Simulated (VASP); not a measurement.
# Sb2AsS2 (P1) in VASP: single point with r2SCAN

Aim: the single point of Sb2AsS2 with r2SCAN.

All numbers are computed with VASP 6.6.1; they aren't measurements. Logs are shortened: lines on timing, memory, paths and dates and some standing lists are left out, and cuts for length are marked.

## Step 1: The cell of the first run

The typed cell holds 10 atoms: a = 3.939 Å, b = 5.860 Å, c = 11.503 Å, α = 94.93°, β = 79.79°, γ = 108.48°.

## Step 2: Single point, r2SCAN

Input file POSCAR:

```
Sb2AsS2
1.0
    0.0404182900      3.9382848900     -0.0125124100
    5.5380049100     -1.9142676300      0.0814705800
   -0.1866357700      2.0043653800    -11.3252256900
Sb As S
4 2 4
Direct
    0.0282310000      0.7171950000      0.8193680000
    0.1203590000      0.3052470000      0.1733430000
    0.8632990000      0.2169820000      0.5850670000
    0.0976120000      0.7733170000      0.4306170000
    0.4364990000      0.7958160000      0.9872740000
    0.6054880000      0.2412220000      0.0462000000
    0.2302620000      0.1960170000      0.7755490000
    0.6233810000      0.7710030000      0.2223810000
    0.6777160000      0.7952460000      0.5609020000
    0.4148980000      0.2358900000      0.4203540000
```

Input file INCAR.step1:

```
SYSTEM = Sb2AsS2
  PREC = Accurate
  ENCUT = 550
  ISMEAR = -1
  SIGMA = 0.1
  LREAL = .FALSE.
  LASPH = .TRUE.
  NELM = 120
  NBANDS = 38
  GGA = PE
  ALGO = Normal
  EDIFF = 1E-5
  LWAVE = .TRUE.
  LCHARG = .FALSE.
  GGA_COMPAT = .FALSE.
```

Input file INCAR.step2:

```
SYSTEM = Sb2AsS2
  PREC = Accurate
  ENCUT = 550
  EDIFF = 1E-6
  ISMEAR = -1
  SIGMA = 0.1
  LREAL = .FALSE.
  LASPH = .TRUE.
  NELM = 120
  ALGO = Normal
  ISIF = 2
  LWAVE = .FALSE.
  LCHARG = .TRUE.
  METAGGA = R2SCAN
  LMIXTAU = .TRUE.
  LELF = .TRUE.
  LVHAR = .TRUE.
  NBANDS = 38
  ISTART = 1
  GGA_COMPAT = .FALSE.
```

Input file KPOINTS:

```
Automatic mesh
0
Gamma
  5 3 2
  0.5 0.5 0.5
```

Potentials or basis: VASP PAW PBE potentials, release 64 (Sb, As, S).

On the command line:

```console
$ cat potpaw_PBE.64/Sb/POTCAR potpaw_PBE.64/As/POTCAR potpaw_PBE.64/S/POTCAR > POTCAR
$ cp INCAR.step1 INCAR
$ mpirun -np 1 vasp_std > vasp.out
$ cp INCAR.step2 INCAR
$ mpirun -np 1 vasp_std > vasp.out
```

OUTCAR:

```text
SYSTEM = Sb2AsS2
   PREC = Accurate
   ENCUT = 550
   EDIFF = 1E-6
   ISMEAR = -1
   LREAL = .FALSE.
   LASPH = .TRUE.
   NELM = 120
   ISIF = 2
   METAGGA = R2SCAN
   ISTART = 1

 ion  position               nearest neighbor table
   1  0.028  0.717  0.819-   5 2.65   7 2.73   5 2.88
   2  0.120  0.305  0.173-   6 2.30   6 2.62   8 2.90   8 3.16
   3  0.863  0.217  0.585-   9 2.35  10 2.60  10 2.84   7 2.86   7 2.99   4 3.30   4 3.63
   4  0.098  0.773  0.431-   9 2.05  10 2.60   8 2.88   9 2.91   8 3.28   3 3.30   3 3.63
   5  0.436  0.796  0.987-   6 2.54   1 2.65   1 2.88
   6  0.605  0.241  0.046-   2 2.30   5 2.54   2 2.62
   7  0.230  0.196  0.776-   1 2.73   3 2.86   3 2.99
   8  0.623  0.771  0.222-   4 2.88   2 2.90   2 3.16   4 3.28
   9  0.678  0.795  0.561-   4 2.05   3 2.35   4 2.91
  10  0.415  0.236  0.420-   3 2.60   4 2.60   3 2.84

  LATTYP: Found a triclinic cell.
 ALAT       =     8.1929001423
 B/A-ratio  =     0.4807225886
 C/A-ratio  =     1.5199260154
 COS(alpha) =     0.0145134930
 COS(beta)  =     0.2937675291
 COS(gamma) =     0.7347143302

  Lattice vectors:

 A1 = (  -5.6188414900,  -5.9623021500,  -0.0564457600)
 A2 = (  -0.0404182900,  -3.9382848900,   0.0125124100)
 A3 = (  -5.3513691400,  -0.0900977500,  11.2437551100)

Analysis of symmetry for initial positions (statically):
=====================================================================
 Subroutine PRICEL returns:
 Original cell was already a primitive cell.

 Routine SETGRP: Setting up the symmetry group for a
 triclinic supercell.

 Subroutine GETGRP returns: Found  1 space group operations
 (whereof  1 operations were pure point group operations)
 out of a pool of  2 trial point group operations.

The static configuration has the point symmetry C_1 .

Analysis of symmetry for dynamics (positions and initial velocities):
=====================================================================
 Subroutine PRICEL returns:
 Original cell was already a primitive cell.

 Routine SETGRP: Setting up the symmetry group for a
 triclinic supercell.

 Subroutine GETGRP returns: Found  1 space group operations
 (whereof  1 operations were pure point group operations)
 out of a pool of  2 trial point group operations.

The dynamic configuration has the point symmetry C_1 .

 Subroutine INISYM returns: Found  1 space group operations
 (whereof  1 operations are pure point group operations),
 and found     1 'primitive' translations

----------------------------------------------------------------------------------------

                                     Primitive cell

  volume of cell :     247.6812

  direct lattice vectors                    reciprocal lattice vectors
     0.040418290  3.938284890 -0.012512410     0.086870590  0.253163897  0.043373952
     5.538004910 -1.914267630  0.081470580     0.179976829 -0.001857555 -0.003294710
    -0.186635770  2.004365380-11.325225690     0.001198727 -0.000293065 -0.088370083

  length of vectors
     3.938512165  5.860081603 11.502740996     0.271145271  0.180016568  0.088378699

  position of ions in fractional coordinates (direct lattice)
     0.028231000  0.717195000  0.819368000
     0.120359000  0.305247000  0.173343000
     0.863299000  0.216982000  0.585067000
     0.097612000  0.773317000  0.430617000
     0.436499000  0.795816000  0.987274000
     0.605488000  0.241222000  0.046200000
     0.230262000  0.196017000  0.775549000
     0.623381000  0.771003000  0.222381000
     0.677716000  0.795246000  0.560902000
     0.414898000  0.235890000  0.420354000

  ion indices of the primitive-cell ions
   primitive index   ion index
                 1           1
                 2           2
                 3           3
                 4           4
                 5           5
                 6           6
                 7           7
                 8           8
                 9           9
                10          10

----------------------------------------------------------------------------------------

 KPOINTS: Automatic mesh

Automatic generation of k-mesh.
 Grid dimensions read from file:
 generate k-points for:    5    3    2

 Generating k-lattice:

  Cartesian coordinates                     Fractional coordinates (reciprocal lattice)
     0.017374118  0.050632779  0.008674790     0.200000000  0.000000000 -0.000000000
     0.059992276 -0.000619185 -0.001098237    -0.000000000  0.333333333  0.000000000
     0.000599364 -0.000146532 -0.044185042     0.000000000  0.000000000  0.500000000

  Length of vectors
     0.054229054  0.060005523  0.044189349

  Shift w.r.t. Gamma in fractional coordinates (k-lattice)
     0.500000000  0.500000000  0.500000000

 Subroutine IBZKPT returns following result:
 ===========================================

 Found     15 irreducible k-points:

 Following reciprocal coordinates:
            Coordinates               Weight
  0.100000  0.166667  0.250000      2.000000
  0.300000  0.166667  0.250000      2.000000
  0.500000  0.166667  0.250000      2.000000
 -0.300000  0.166667  0.250000      2.000000
 -0.100000  0.166667  0.250000      2.000000
  0.100000  0.500000  0.250000      2.000000
  0.300000  0.500000  0.250000      2.000000
  0.500000  0.500000  0.250000      2.000000
 -0.300000  0.500000  0.250000      2.000000
 -0.100000  0.500000  0.250000      2.000000
  0.100000 -0.166667  0.250000      2.000000
  0.300000 -0.166667  0.250000      2.000000
  0.500000 -0.166667  0.250000      2.000000
 -0.300000 -0.166667  0.250000      2.000000
 -0.100000 -0.166667  0.250000      2.000000
   k-points           NKPTS =     15   k-points in BZ     NKDIM =     15   number of bands    NBANDS=     38
   number of dos      NEDOS =    301   number of ions     NIONS =     10
   total plane-waves  NPLWV = 129600
   dimension x,y,z NGX =    30 NGY =   48 NGZ =   90
   dimension x,y,z NGXF=    60 NGYF=   96 NGZF=  180
   ions per type =               4   2   4
   NGX,Y,Z   is equivalent  to a cutoff of  12.66, 13.62, 13.01 a.u.
   NGXF,Y,Z  is equivalent  to a cutoff of  25.33, 27.23, 26.01 a.u.
 SYSTEM =  Sb2AsS2
   PREC   = accura    normal or accurate (medium, high low for compatibility)
   ISTART =      1    job   : 0-new  1-cont  2-samecut
   ICHARG =      0    charge: 1-file 2-atom 10-const
   ISPIN  =      1    spin polarized calculation?
   LNONCOLLINEAR =      F non collinear calculations
   LSORBIT =      F    spin-orbit coupling
   LASPH  =      T    aspherical Exc in radial PAW
   ENCUT  =  550.0 eV  40.42 Ry    6.36 a.u.   7.53 11.21 22.00*2*pi/ulx,y,z
   NELM   =    120;   NELMIN=  2; NELMDL=  0     # of ELM steps
   EDIFF  = 0.1E-05   stopping-criterion for ELM
   LREAL  =      F    real-space projection
   EDIFFG = 0.1E-04   stopping-criterion for IOM
   NSW    =      0    number of steps for IOM
   IBRION =     -1    ionic relax: 0-MD 1-quasi-New 2-CG
   NFREE  =      0    steps in history (QN), initial steepest desc. (CG)
   ISIF   =      2    stress and relaxation
   ISYM   =      2    0-nonsym 1-usesym 2-fastsym
   POTIM  = 0.5000    time-step for ionic-motion
   TEBEG  =    0.0;   TEEND  =   0.0 temperature during run
   PSTRESS=    0.0 pullay stress
   NELECT =      54.0000    total number of electrons
   NUPDOWN=      -1.0000    fix difference up-down
   EMIN   =  10.00;   EMAX   =-10.00  energy-range for DOS
   EFERMI =   0.00;   METHOD = LEGACY
   ISMEAR =    -1;   SIGMA  =   0.10  broadening in eV -4-tet -1-fermi 0-gaus
   EFERMI_NEDOS =   21; number of points for ismear=-14 and -15
   IALGO  =     38    algorithm
   IMIX   =      4    mixing-type and parameters
     AMIX     =   0.40;   BMIX     =  1.00
     AMIX_MAG =   1.60;   BMIX_MAG =  1.00
  volume/ion in A,a.u.               =      24.77       167.14
  Fermi-wavevector in a.u.,A,eV,Ry     =   0.985315  1.861975 13.209154  0.970845
  Thomas-Fermi vector in A             =   2.116613
   LORBIT       =      0    0 simple, 1 ext, 2 COOP (PROOUT), +10 PAW based schemes
   METAGGA = R2SCAN    functional components
   LHFCALC =     F    Hartree Fock is set to
   AEXX    =    0.0000 exact exchange contribution
   IVDW    =     0    specifies the selected vdW correction
   LEPSILON=     F    determine dielectric tensor
   LRPA    =     F    only Hartree local field effects (RPA)
 non-spin polarized calculation
  energy-cutoff  :      550.00
  volume of cell :      247.68
 maximum number of plane-waves:      7284
   NGX = 15   NGY = 23   NGZ = 43

 number of electron      53.9999999 magnetization

 Free energy of the ion-electron system (eV)
  ---------------------------------------------------
  ext. energy  EPLUGINS =         0.00000000
  ---------------------------------------------------
  free energy    TOTEN  =      -161.16707123 eV

  energy without entropy =     -161.10797411  energy(sigma->0) =     -161.13752267

 E-fermi :   5.6346     XC(G=0):  -9.9806

 val. band max:        5.4925562118   @ k =   0.1000  -0.1667   0.2500
 cond. band min:       5.6853028062   @ k =   0.1000   0.5000   0.2500
 fundamental gap:      0.1927465944
 Fermi energy:         5.6346058429

 k-point     1 :       0.1000    0.1667    0.2500
  band No.  band energies     occupation
      1     -11.3951      2.00000
      2      -8.5572      2.00000
      3      -8.2847      2.00000
      4      -7.5630      2.00000
      5      -6.7105      2.00000
      6      -6.0513      2.00000
[... 30 lines left out ...]
     37       9.1519      0.00000
     38       9.7594      0.00000

 k-point     2 :       0.3000    0.1667    0.2500
  band No.  band energies     occupation
      1     -11.0185      2.00000
      2      -8.3542      2.00000
      3      -7.6961      2.00000
      4      -7.2455      2.00000
      5      -6.5870      2.00000
      6      -5.6505      2.00000
[... 30 lines left out ...]
     37       9.5515      0.00000
     38      10.3093      0.00000
[... 490 lines left out ...]
     37       9.4622      0.00000
     38      10.2166      0.00000

 k-point    15 :      -0.1000   -0.1667    0.2500
  band No.  band energies     occupation
      1     -11.3950      2.00000
      2      -8.5520      2.00000
      3      -8.2971      2.00000
      4      -7.5606      2.00000
      5      -6.6639      2.00000
      6      -6.1077      2.00000
[... 30 lines left out ...]
     37       9.3246      0.00000
     38       9.8172      0.00000

------------------------ aborting loop because EDIFF is reached ----------------------------------------

  FORCE on cell =-STRESS in cart. coord.  units (eV):
  Direction    XX          YY          ZZ          XY          YZ          ZX
  --------------------------------------------------------------------------------------
  -------------------------------------------------------------------------------------
  Total       -2.3923735     16.5268331     14.8510120     -3.0445857     14.5728513     -2.5079542
  in kB      -15.4755620    106.9072348     96.0668398    -19.6945314     94.2674997    -16.2232196
  external PRESSURE =      62.4995042 kB  Pullay stress =       0.0000000 kB

 VOLUME and BASIS-vectors are now :
 -----------------------------------------------------------------------------
  energy-cutoff  :      550.00
  volume of cell :      247.68
      direct lattice vectors                 reciprocal lattice vectors
     0.040418290  3.938284890 -0.012512410     0.086870590  0.253163897  0.043373952
     5.538004910 -1.914267630  0.081470580     0.179976829 -0.001857555 -0.003294710
    -0.186635770  2.004365380-11.325225690     0.001198727 -0.000293065 -0.088370083

 POSITION                                       TOTAL-FORCE (eV/Angst)
 -----------------------------------------------------------------------------------
      3.82005      0.38059     -9.22145         1.457530     -0.946812     -0.567819
      1.66297      0.23713     -1.93979         0.372540     -2.637663     -3.879888
      1.12735      4.15724     -6.61914         2.516890     -0.250847     -1.678513
      4.20621     -0.23280     -4.81505        -0.727668      6.132524      8.046438
      4.24061      2.17451    -11.12173        -0.065686      0.516146      0.127080
      1.35174      2.01542     -0.51115        -0.938743      2.604786      4.272199
      0.95010      2.08609     -8.77018        -1.081619     -0.047937      0.938758
      4.25351      1.42488     -2.46350         0.264546      1.164202     -0.286000
      4.32678      2.27098     -6.29603        -0.816577     -6.628758     -6.975239
      1.24468      2.02497     -4.74658        -0.981214      0.094359      0.002985
 -----------------------------------------------------------------------------------
    total drift:                               -0.000018      0.000565     -0.000058

  FREE ENERGIE OF THE ION-ELECTRON SYSTEM (eV)
  ---------------------------------------------------
  free  energy   TOTEN  =      -161.1670712256 eV

  energy  without entropy=     -161.1079741092  energy(sigma->0) =     -161.13752267
```

It took 15 min on 1 thread of Oxide Virtual Turin-like, shared host; peak memory 0.41 GiB.

What came out:

| Item | Value |
| --- | --- |
| Free energy | -161.1671 eV |
| Pressure | 6.2 GPa |
| Largest force | 10.143 eV/Å |
| Band gap on the k mesh | 0.19 eV (least direct gap 0.24 eV) |

Forces in eV/Å, atoms in the order of the input:
```
Sb   1.458 -0.947 -0.568
Sb   0.373 -2.638 -3.880
Sb   2.517 -0.251 -1.679
Sb  -0.728  6.133  8.046
As  -0.066  0.516  0.127
As  -0.939  2.605  4.272
S   -1.082 -0.048  0.939
S    0.265  1.164 -0.286
S   -0.817 -6.629 -6.975
S   -0.981  0.094  0.003
```

Stress tensor (GPa, compression positive):
```
-1.55 -1.97 -1.62
-1.97 10.69  9.43
-1.62  9.43  9.61
```

Caveat: the stress differs along the axes, from -2 to 11 GPa; the PAW data sets were made with another functional, which shifts forces and pressure a little; spin-orbit coupling is left out, which moves the levels of the heavy elements; a shifted mesh leaves out Γ, where band edges can lie.
